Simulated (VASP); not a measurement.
Here is the system:

```yaml
crystal:
  lattice:
    - [1.34756, -2.33403, 0.00000]
    - [1.34756, 2.33403, 0.00000]
    - [0.00000, 0.00000, 4.37509]
  atoms:
    - { symbol: Be, position: [0.66667, 0.33333, 0.50006] }
    - { symbol: Be, position: [0.33333, 0.66667, 0.00006] }
    - { symbol: O, position: [0.66667, 0.33333, 0.87794] }
    - { symbol: O, position: [0.33333, 0.66667, 0.37794] }
```

Method: PBEsol GGA, VASP's PBE PAW potentials (set 64) (plane waves; VASP 6.6.1). Run with 600 eV cut-off, 10×10×6 Γ-centred mesh, Gaussian smearing of 0.050 eV, potentials Be O.

Each row applies one change to this cell, which was relaxed at other settings and keeps the small stress of the first row; at a fixed cut-off the stress holds a Pulay part, so it need not integrate to ΔE exactly. Stress is in GPa, positive when the cell is compressed.

```csv
change,ΔE (meV/atom),σxx,σyy,σzz,"largest shear component, with its sign (GPa)",largest force (eV/Å)
none,0.0,-0.09,-0.09,0.00,0.00,0.004
shear strain γ_yz = +2.0 % with the ions relaxed,1.2,-0.08,-0.16,0.09,-2.73,0.007
uniaxial strain of -4.0 % along x,18.7,21.80,4.59,3.21,0.00,0.311
biaxial strain of -3.0 % in the xy plane,25.5,20.13,20.13,4.92,0.00,0.205
atom 4 (O) moved by -0.025 Å along z,1.6,-0.44,-0.44,0.80,0.00,0.513
atom 2 (Be) moved by -0.075 Å along x,___,___,___,___,___,___
atom 4 (O) moved by 0.025 Å along x,1.0,0.00,-0.05,0.02,0.83,0.311
shear strain γ_xz = +4.0 %,4.9,-0.02,-0.01,0.30,-5.74,0.102
uniaxial strain of +2.0 % along x,___,___,___,___,___,___
```

Fill in the missing entries.

- uniaxial strain of +2.0 % along x, ΔE (meV/atom): 3.5
- uniaxial strain of +2.0 % along x, σxx: -8.87
- uniaxial strain of +2.0 % along x, σyy: -2.08
- uniaxial strain of +2.0 % along x, σzz: -1.48
- uniaxial strain of +2.0 % along x, largest shear component, with its sign (GPa): 0.00
- uniaxial strain of +2.0 % along x, largest force (eV/Å): 0.110
- atom 2 (Be) moved by -0.075 Å along x, ΔE (meV/atom): 8.2
- atom 2 (Be) moved by -0.075 Å along x, σxx: 0.76
- atom 2 (Be) moved by -0.075 Å along x, σyy: 0.27
- atom 2 (Be) moved by -0.075 Å along x, σzz: 0.15
- atom 2 (Be) moved by -0.075 Å along x, largest shear component, with its sign (GPa): -1.69
- atom 2 (Be) moved by -0.075 Å along x, largest force (eV/Å): 0.890

Failed runs are left out, and for metals the shear rows, which the mesh's noise covers.

The compound is BeO in the wurtzite structure.
